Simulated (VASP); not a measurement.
OSZICAR of a VASP run on PdF2 (space group P6_3/mmc):

File OSZICAR:
```
       N       E                     dE             d eps       ncg     rms          rms(c)
DAV:   1     0.388836437609E+03    0.38884E+03   -0.25474E+04   280   0.148E+03
DAV:   2     0.100753471129E+02   -0.37876E+03   -0.36262E+03   300   0.401E+02
DAV:   3    -0.104487459383E+02   -0.20524E+02   -0.20237E+02   312   0.102E+02
DAV:   4    -0.106425803417E+02   -0.19383E+00   -0.19372E+00   292   0.103E+01
DAV:   5    -0.106456122892E+02   -0.30319E-02   -0.30317E-02   320   0.121E+00    0.750E+01
DAV:   6    -0.803287864800E+01    0.26127E+01   -0.10331E+01   304   0.365E+01    0.466E+01
DAV:   7    -0.814914356099E+01   -0.11626E+00   -0.40843E+00   300   0.264E+01    0.863E+00
DAV:   8    -0.778819752242E+01    0.36095E+00   -0.65267E-01   300   0.116E+01    0.144E+00
DAV:   9    -0.778518946590E+01    0.30081E-02   -0.12003E-01   300   0.294E+00    0.978E-01
DAV:  10    -0.778301012412E+01    0.21793E-02   -0.88077E-03   296   0.117E+00    0.239E-01
DAV:  11    -0.778307022512E+01   -0.60101E-04   -0.17095E-03   288   0.340E-01    0.973E-02
DAV:  12    -0.778303367257E+01    0.36553E-04   -0.24935E-04   304   0.121E-01    0.103E-01
DAV:  13    -0.778303152095E+01    0.21516E-05   -0.49499E-05   312   0.962E-02    0.575E-02
DAV:  14    -0.778302725081E+01    0.42701E-05   -0.75792E-06   300   0.341E-02    0.979E-03
DAV:  15    -0.778302745875E+01   -0.20793E-06   -0.28267E-06   204   0.138E-02
   1 F= -.77830275E+01 E0= -.76045620E+01  d E =-.356931E+00
```

**Question.** Which electronic solver shows in the log?

**Answer.** It is blocked Davidson (ALGO = Normal, or the opening steps of other solvers). The INCAR had ALGO = Normal.

**Question.** Can the final energy be trusted as converged?

**Answer.** The calculation finished and met its thresholds. It stopped with EDIFF = 1E-6, NELM = 100 (PBE GGA, plane waves, VASP's PBE PAW potentials (set 64)).

The structure was generated: PdF2 was put into an ordered model structure, which need not be its known phase. The cell was not relaxed at this level and is strongly compressed (pressure about 174 GPa). The run was not spin-polarised, so a magnetic state, which may lie lower, was not tried. The k-mesh is coarse (spacing up to 0.64 per Å, 2π included), so the numbers may not be converged in it. The run is one of a series of settings (KPOINTS 5×5×1 Γ-centred mesh against the base run), some of them coarse on purpose.
